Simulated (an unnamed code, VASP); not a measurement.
## InAs in two plane-wave programs

One calculation is typed for both programs; each brings its own data sets. How far apart do they land? The cell is taken from a series of runs on this material, whose earlier steps may have relaxed, scaled, displaced or heated it; both programs get it as it stands.

Calculated with the unnamed code; plane waves, with VASP 6.6.1 beside it; PBE.

### 1. The starting structure

The cell holds 2 atoms: 1 In and 1 As. Its edges and angles: a = 4.579 Å, b = 4.579 Å, c = 25.000 Å, α = 90.0°, β = 90.0°, γ = 120.0°. Vacuum lies along c.

Coordinates:

```xyz
2
Lattice="4.5789 0.0000 0.0000 -2.2894 3.9654 0.0000 0.0000 0.0000 25.0000" Properties=species:S:1:pos:R:3
In    0.0000    2.6436   10.2648
As    2.2894    1.3218    9.7352
```

### 2. VASP: zone-centre phonons, PBE

Second derivatives magnify differences that forces hide, and they need a tight electronic threshold.

Lines of VASP's logs that name or quote its potential files are left out.

File INCAR:

```
SYSTEM = InAs
PREC = Accurate
ENCUT = 500
EDIFF = 1E-08
NELM = 120
ISMEAR = 0
SIGMA = 0.02
LREAL = .FALSE.
ALGO = Normal
GGA = PE
NBANDS = 15
LORBIT = 11
LWAVE = .FALSE.
LCHARG = .FALSE.
ISIF = 2
IBRION = 8
LASPH = .TRUE.
GGA_COMPAT = .FALSE.
NELMDL = -8
KPAR = 2
```

File POSCAR:

```
InAs
1.0
    4.5788951983      0.0000000000      0.0000000000
   -2.2894475991      3.9654395630      0.0000000000
    0.0000000000      0.0000000000     25.0000000000
In As
1 1
Direct
    0.3333333333      0.6666666667      0.4105914617
    0.6666666666      0.3333333334      0.3894085383
```

File KPOINTS:

```
Automatic mesh
0
Gamma
9 9 1
0 0 0
```

The projector-augmented-wave data sets are In_d and As (PBE family, release 64).

Started as:

```sh
$ mpirun -np 2 vasp_std
```

Numbers of over 12 decimals in the logs are rounded to 6 here.

Output:

```text
[banner, memory and clock lines left out]
running    2 mpi-ranks, on    1 nodes
 distrk:  each k-point on    1 cores,    2 groups
 distr:  one band on    1 cores,    1 groups

 POSCAR found type information on POSCAR InAs
 POSCAR found :  2 types and       2 ions
 LDA part: xc-table for (Slater+PW92), standard interpolation
 POSCAR, INCAR and KPOINTS ok, starting setup
 FFT: planning ... GRIDC
 FFT: planning ... GRID_SOFT
 FFT: planning ... GRID
 WAVECAR not read
 entering main loop
       N       E                     dE             d eps       ncg     rms          rms(c)
DAV:   1     0.102040764197E+03    0.10204E+03   -0.60536E+03   416   0.762E+02
DAV:   2     0.312539789094E+01   -0.98915E+02   -0.97143E+02   458   0.204E+02
DAV:   3    -0.682518912444E+01   -0.99506E+01   -0.98871E+01   424   0.720E+01
DAV:   4    -0.718755468887E+01   -0.36237E+00   -0.36171E+00   500   0.179E+01
DAV:   5    -0.720083919254E+01   -0.13285E-01   -0.13266E-01   518   0.284E+00
DAV:   6    -0.720141074308E+01   -0.57155E-03   -0.57153E-03   529   0.443E-01
DAV:   7    -0.720141947438E+01   -0.87313E-05   -0.87312E-05   531   0.488E-02
DAV:   8    -0.720141978570E+01   -0.31132E-06   -0.31116E-06   571   0.778E-03    0.356E+00
DAV:   9    -0.682483526231E+01    0.37658E+00   -0.85590E-01   535   0.102E+01    0.193E+00
DAV:  10    -0.680494794301E+01    0.19887E-01   -0.16743E-01   451   0.245E+00    0.620E-01
DAV:  11    -0.680206446048E+01    0.28835E-02   -0.13378E-02   500   0.123E+00    0.247E-01
DAV:  12    -0.680118319162E+01    0.88127E-03   -0.33150E-03   458   0.395E-01    0.110E-01
DAV:  13    -0.680095971918E+01    0.22347E-03   -0.58866E-04   493   0.195E-01    0.629E-02
DAV:  14    -0.680069841687E+01    0.26130E-03   -0.45185E-04   486   0.117E-01    0.291E-02
[...]
DAV:  23    -0.680145742309E+01   -0.41727E-05   -0.11649E-07   451   0.137E-03    0.248E-04
DAV:  24    -0.680145897668E+01   -0.15536E-05   -0.31493E-08   401   0.569E-04    0.157E-04
DAV:  25    -0.680145976391E+01   -0.78723E-06   -0.19668E-08   373   0.398E-04    0.625E-05
DAV:  26    -0.680145996049E+01   -0.19657E-06   -0.26838E-09   393   0.197E-04    0.518E-05
DAV:  27    -0.680146005355E+01   -0.93067E-07   -0.26884E-10   334   0.118E-04    0.149E-05
DAV:  28    -0.680146008371E+01   -0.30159E-07    0.58556E-10   362   0.124E-04    0.270E-05
DAV:  29    -0.680146009396E+01   -0.10249E-07    0.12629E-09   355   0.638E-05    0.112E-05
DAV:  30    -0.680146009873E+01   -0.47644E-08    0.12931E-09   341   0.470E-05
   1 F= -.68014601E+01 E0= -.68013208E+01  d E =-.278612E-03
 Linear response reoptimize wavefunctions to high precision
DAV:   1    -0.680146010030E+01   -0.15727E-08    0.13603E-09   341   0.256E-05
DAV:   2    -0.680146010023E+01    0.67303E-10    0.13684E-09   369   0.115E-05
DAV:   3    -0.680146010028E+01   -0.54115E-10    0.13604E-09   341   0.691E-06
 Linear response DOF=           4
 Linear response progress:
  Degree of freedom:   1/  4
       N       E                     dE             d eps       ncg     rms          rms(c)
RMM:   1    -0.234659364572E+00   -0.23466E+00   -0.16501E-01  1676   0.441E+00
RMM:   2    -0.236596216659E+00   -0.19369E-02   -0.10383E-02  2089   0.923E-01    0.819E-02
RMM:   3    -0.236465262734E+00    0.13095E-03   -0.12938E-03  2315   0.288E-01    0.411E-02
RMM:   4    -0.236266694334E+00    0.19857E-03   -0.12638E-04  2391   0.963E-02    0.261E-02
RMM:   5    -0.236167912416E+00    0.98782E-04   -0.25406E-05  2293   0.389E-02    0.502E-03
RMM:   6    -0.236152198776E+00    0.15714E-04   -0.72692E-06  2495   0.143E-02    0.164E-03
RMM:   7    -0.236156393348E+00   -0.41946E-05   -0.13327E-06  2612   0.527E-03    0.878E-04
RMM:   8    -0.236154424692E+00    0.19687E-05   -0.94295E-07  2651   0.221E-03    0.647E-04
RMM:   9    -0.236155612888E+00   -0.11882E-05   -0.52044E-07  2317   0.112E-03    0.981E-04
RMM:  10    -0.236157030994E+00   -0.14181E-05   -0.25711E-07  2617   0.625E-04    0.907E-05
RMM:  11    -0.236157034055E+00   -0.30608E-08   -0.15204E-07  2724   0.299E-04    0.995E-05
RMM:  12    -0.236157145672E+00   -0.11162E-06   -0.76756E-08  2641   0.155E-04    0.944E-05
RMM:  13    -0.236157311727E+00   -0.16605E-06   -0.24170E-08  2408   0.903E-05    0.338E-05
RMM:  14    -0.236157367552E+00   -0.55825E-07   -0.21090E-08  2606   0.547E-05    0.200E-05
RMM:  15    -0.236157338447E+00    0.29105E-07   -0.19520E-08  2578   0.359E-05    0.623E-06
RMM:  16    -0.236157301134E+00    0.37313E-07   -0.67247E-09  2485   0.269E-05    0.676E-06
RMM:  17    -0.236157289529E+00    0.11605E-07   -0.98569E-09  2414   0.219E-05    0.573E-06
RMM:  18    -0.236157289795E+00   -0.26636E-09   -0.33593E-09  2306   0.193E-05    0.186E-06
 first order change of Fermi-energy  -0.15263E-03
 force on displaced ion       1 direction 1 :  -5.894   0.000   0.000
 Linear response progress:
  Degree of freedom:   2/  4
       N       E                     dE             d eps       ncg     rms          rms(c)
RMM:   1    -0.244481727973E+00   -0.24448E+00   -0.10389E-01   476   0.519E+00
RMM:   2    -0.248245339903E+00   -0.37636E-02   -0.13110E-02   594   0.859E-01    0.799E-02
RMM:   3    -0.248115145773E+00    0.13019E-03   -0.10703E-03   644   0.263E-01    0.257E-02
RMM:   4    -0.247957346846E+00    0.15780E-03   -0.96901E-05   706   0.815E-02    0.199E-02
RMM:   5    -0.247849642014E+00    0.10770E-03   -0.15711E-05   670   0.318E-02    0.454E-03
RMM:   6    -0.247825200237E+00    0.24442E-04   -0.35000E-06   737   0.145E-02    0.208E-03
RMM:   7    -0.247832932258E+00   -0.77320E-05   -0.49690E-07   729   0.534E-03    0.171E-03
RMM:   8    -0.247850808215E+00   -0.17876E-04   -0.56641E-07   671   0.334E-03    0.739E-04
RMM:   9    -0.247852665151E+00   -0.18569E-05   -0.12041E-07   730   0.155E-03    0.528E-04
RMM:  10    -0.247854179850E+00   -0.15147E-05   -0.28659E-07   668   0.151E-03    0.432E-04
RMM:  11    -0.247856374639E+00   -0.21948E-05   -0.11685E-07   686   0.797E-04    0.204E-04
RMM:  12    -0.247856823222E+00   -0.44858E-06   -0.73744E-08   697   0.580E-04    0.117E-04
RMM:  13    -0.247857139508E+00   -0.31629E-06   -0.25271E-08   714   0.346E-04    0.790E-05
RMM:  14    -0.247856888335E+00    0.25117E-06   -0.21025E-08   743   0.265E-04    0.997E-05
RMM:  15    -0.247856316617E+00    0.57172E-06   -0.52281E-09   745   0.154E-04    0.699E-05
RMM:  16    -0.247856497269E+00   -0.18065E-06    0.79675E-10   716   0.764E-05    0.406E-05
RMM:  17    -0.247856608839E+00   -0.11157E-06   -0.16745E-09   722   0.622E-05    0.236E-05
RMM:  18    -0.247856682975E+00   -0.74136E-07   -0.21229E-09   736   0.404E-05    0.148E-05
RMM:  19    -0.247856671901E+00    0.11074E-07    0.65754E-11   729   0.324E-05    0.977E-06
RMM:  20    -0.247856617620E+00    0.54281E-07    0.45698E-10   732   0.244E-05    0.288E-06
RMM:  21    -0.247856603134E+00    0.14486E-07    0.10853E-09   720   0.198E-05    0.373E-06
RMM:  22    -0.247856625167E+00   -0.22033E-07   -0.16624E-09   684   0.188E-05    0.163E-06
RMM:  23    -0.247856627694E+00   -0.25270E-08    0.49793E-10   686   0.175E-05    0.124E-06
 first order change of Fermi-energy  -0.17580E+00
 force on displaced ion       1 direction 3 :  -0.000   0.000  -1.799
 Linear response progress:
  Degree of freedom:   3/  4
       N       E                     dE             d eps       ncg     rms          rms(c)
RMM:   1    -0.476758262588E-01   -0.47676E-01    0.57076E-02  2471   0.139E+00
RMM:   2    -0.439384900521E-01    0.37373E-02    0.18111E-03  2057   0.548E-01    0.972E-02
RMM:   3    -0.447662956524E-01   -0.82781E-03   -0.14267E-03  2258   0.201E-01    0.442E-02
RMM:   4    -0.449441000772E-01   -0.17780E-03   -0.13773E-04  2249   0.734E-02    0.135E-02
RMM:   5    -0.449815047270E-01   -0.37405E-04   -0.12847E-05  2400   0.248E-02    0.647E-03
RMM:   6    -0.449712098921E-01    0.10295E-04   -0.24526E-06  2325   0.105E-02    0.100E-03
RMM:   7    -0.449765756297E-01   -0.53657E-05   -0.35278E-07  2574   0.352E-03    0.904E-04
RMM:   8    -0.449789214532E-01   -0.23458E-05    0.69401E-08  2500   0.151E-03    0.490E-04
RMM:   9    -0.449805073767E-01   -0.15859E-05    0.47525E-07  2229   0.838E-04    0.678E-05
RMM:  10    -0.449807710036E-01   -0.26363E-06   -0.46657E-08  2732   0.367E-04    0.753E-05
RMM:  11    -0.449808983652E-01   -0.12736E-06   -0.30569E-08  2366   0.158E-04    0.118E-05
RMM:  12    -0.449809689553E-01   -0.70590E-07    0.24008E-08  2714   0.590E-05    0.791E-06
RMM:  13    -0.449809674680E-01    0.14873E-08    0.33404E-09  2638   0.218E-05    0.331E-06
 first order change of Fermi-energy   0.18919E-03
 force on displaced ion       2 direction 1 :  -5.899   0.000   0.001
 Linear response progress:
  Degree of freedom:   4/  4
       N       E                     dE             d eps       ncg     rms          rms(c)
RMM:   1    -0.582346736143E-01   -0.58235E-01    0.70214E-02   715   0.101E+00
RMM:   2    -0.577177978828E-01    0.51688E-03   -0.26287E-04   611   0.283E-01    0.504E-02
RMM:   3    -0.578548348644E-01   -0.13704E-03   -0.57001E-04   661   0.124E-01    0.228E-02
RMM:   4    -0.578687968171E-01   -0.13962E-04   -0.44079E-05   715   0.447E-02    0.123E-02
RMM:   5    -0.578653983772E-01    0.33984E-05   -0.98093E-06   714   0.198E-02    0.547E-03
RMM:   6    -0.578573942562E-01    0.80041E-05   -0.20634E-06   683   0.910E-03    0.156E-03
RMM:   7    -0.578554361218E-01    0.19581E-05   -0.45159E-07   715   0.406E-03    0.134E-03
RMM:   8    -0.578533943360E-01    0.20418E-05   -0.21364E-07   680   0.204E-03    0.561E-04
RMM:   9    -0.578517654825E-01    0.16289E-05   -0.21698E-07   689   0.167E-03    0.571E-04
RMM:  10    -0.578514666144E-01    0.29887E-06   -0.85029E-08   654   0.103E-03    0.160E-04
RMM:  11    -0.578513204050E-01    0.14621E-06   -0.68630E-08   671   0.722E-04    0.245E-04
RMM:  12    -0.578518253946E-01   -0.50499E-06   -0.46689E-08   677   0.605E-04    0.574E-05
RMM:  13    -0.578519331761E-01   -0.10778E-06   -0.11855E-08   738   0.279E-04    0.487E-05
RMM:  14    -0.578519692927E-01   -0.36117E-07   -0.78616E-09   675   0.193E-04    0.257E-05
RMM:  15    -0.578520036622E-01   -0.34369E-07   -0.32857E-09   747   0.136E-04    0.234E-05
RMM:  16    -0.578520307127E-01   -0.27050E-07   -0.21575E-09   737   0.953E-05    0.194E-05
RMM:  17    -0.578520570502E-01   -0.26337E-07   -0.28246E-09   742   0.442E-05    0.132E-05
RMM:  18    -0.578520795511E-01   -0.22501E-07    0.25008E-09   727   0.332E-05    0.819E-06
RMM:  19    -0.578520763746E-01    0.31765E-08    0.14780E-09   746   0.134E-05    0.537E-06
 first order change of Fermi-energy   0.17536E+00
 force on displaced ion       2 direction 3 :  -0.000  -0.000  -1.788
 Linear response finished
```

Parts of OUTCAR (step 2):

```text
ion  position               nearest neighbor table
   1  0.333  0.667  0.411-   2 2.70   2 2.70   2 2.70
   2  0.667  0.333  0.389-   1 2.70   1 2.70   1 2.70

  LATTYP: Found a hexagonal cell.
 ALAT       =     4.5788951983
 C/A-ratio  =     5.4598323214

 Subroutine GETGRP returns: Found  6 space group operations
 (whereof  6 operations were pure point group operations)

The static configuration has the point symmetry C_3v.

 Found     12 irreducible k-points:

   k-points           NKPTS =     12   k-points in BZ     NKDIM =     12   number of bands    NBANDS=     15

   dimension x,y,z NGX =    36 NGY =   36 NGZ =  192
   dimension x,y,z NGXF=    72 NGYF=   72 NGZF=  384

   ENCUT  =  500.0 eV  36.75 Ry    6.06 a.u.   8.35  8.35 45.58*2*pi/ulx,y,z

   NELECT =      18.0000    total number of electrons

 k-points in reciprocal lattice and weights: Automatic mesh
   0.00000000  0.00000000  0.00000000       0.012
   0.11111111  0.00000000  0.00000000       0.074
   0.22222222 -0.00000000  0.00000000       0.074
   0.33333333  0.00000000  0.00000000       0.074
   0.44444444 -0.00000000  0.00000000       0.074
   0.11111111  0.11111111  0.00000000       0.074
   0.22222222  0.11111111  0.00000000       0.148
   0.33333333  0.11111111  0.00000000       0.148
   0.44444444  0.11111111  0.00000000       0.074
   0.22222222  0.22222222  0.00000000       0.074
   0.33333333  0.22222222  0.00000000       0.148
   0.33333333  0.33333333  0.00000000       0.025

 average (electrostatic) potential at core
       1-104.8057       2 -57.6755

  Total       -2.2061392     -2.2061392     -0.0098262     -0.0000000      0.0000000      0.0000000
  in kB       -7.7866643     -7.7866643     -0.0346821     -0.0000000      0.0000000      0.0000000
  external PRESSURE =      -5.2026702 kB  Pullay stress =       0.0000000 kB

  energy-cutoff  :      500.00
  volume of cell :      453.93
      direct lattice vectors                 reciprocal lattice vectors
     4.578895198  0.000000000  0.000000000     0.218393293  0.126089426  0.000000000
    -2.289447599  3.965439563  0.000000000     0.000000000  0.252178853  0.000000000
     0.000000000  0.000000000 25.000000000     0.000000000  0.000000000  0.040000000

 POSITION                                       TOTAL-FORCE (eV/Angst)
 -----------------------------------------------------------------------------------
     -0.00000      2.64363     10.26479         0.000000      0.000000      0.004816
      2.28945      1.32181      9.73521        -0.000000      0.000000     -0.004816
 -----------------------------------------------------------------------------------
    total drift:                               -0.000000     -0.000000     -0.000672

 Eigenvectors and eigenvalues of the dynamical matrix
 ----------------------------------------------------

   1 f  =    5.637996 THz    35.424573 2PiTHz  188.063299 cm-1    23.316867 meV
             X         Y         Z           dx          dy          dz
     -0.000000  2.643626 10.264787     0.418700    0.468365   -0.000000
      2.289448  1.321813  9.735213    -0.518533   -0.580041    0.000000

   2 f  =    5.637996 THz    35.424573 2PiTHz  188.063299 cm-1    23.316867 meV
             X         Y         Z           dx          dy          dz
     -0.000000  2.643626 10.264787    -0.468365    0.418700    0.000000
      2.289448  1.321813  9.735213     0.580041   -0.518533    0.000000

   3 f  =    3.108577 THz    19.531766 2PiTHz  103.690972 cm-1    12.856036 meV
             X         Y         Z           dx          dy          dz
     -0.000000  2.643626 10.264787    -0.000000    0.000000   -0.629490
      2.289448  1.321813  9.735213     0.000000    0.000000    0.777008

   4 f/i=    0.001077 THz     0.006769 2PiTHz    0.035938 cm-1     0.004456 meV
             X         Y         Z           dx          dy          dz
     -0.000000  2.643626 10.264787     0.218687    0.746660    0.000000
      2.289448  1.321813  9.735213     0.176583    0.602905    0.000000

   5 f/i=    0.001077 THz     0.006769 2PiTHz    0.035938 cm-1     0.004456 meV
             X         Y         Z           dx          dy          dz
     -0.000000  2.643626 10.264787    -0.746660    0.218687   -0.000000
      2.289448  1.321813  9.735213    -0.602905    0.176583    0.000000

   6 f/i=    0.004436 THz     0.027869 2PiTHz    0.147954 cm-1     0.018344 meV
             X         Y         Z           dx          dy          dz
     -0.000000  2.643626 10.264787     0.000000    0.000000    0.777008
      2.289448  1.321813  9.735213    -0.000000    0.000000    0.629490

 ELASTIC MODULI CONTR FROM IONIC RELAXATION (kBar)
 Direction    XX          YY          ZZ          XY          YZ          ZX
 --------------------------------------------------------------------------------
 XX         -13.7624      8.8815     -2.0288     -0.0000     -6.3286     -0.0000
 YY           8.8815    -13.7624     -2.0288     -0.0000      6.3286      0.0000
 ZZ          -2.0288     -2.0288     -1.6866     -0.0000      0.0000     -0.0000
 XY          -0.0000     -0.0000     -0.0000    -11.3219      0.0000     -8.9995
 YZ          -6.3286      6.3286      0.0000      0.0000     -3.5375     -0.0000
 ZX          -0.0000      0.0000     -0.0000     -8.9995     -0.0000     -7.1535
 --------------------------------------------------------------------------------
```

(Part 1 of 2 ends here.)

[Lines on the potential files, build, host, timing and source positions are cut from VASP's logs without a mark.]

[Logs are printed without paths, hosts, clocks, repeated set-up lines and the standing remarks that a program may print on its own settings, such as how far it seeks lower states.]

[Hosts, paths, dates, database ids (printed as entryN), source tags and the programs' standing remarks are cut or masked in the printed files.]

[VASP runs that did not converge can be left out without a line of their own.]
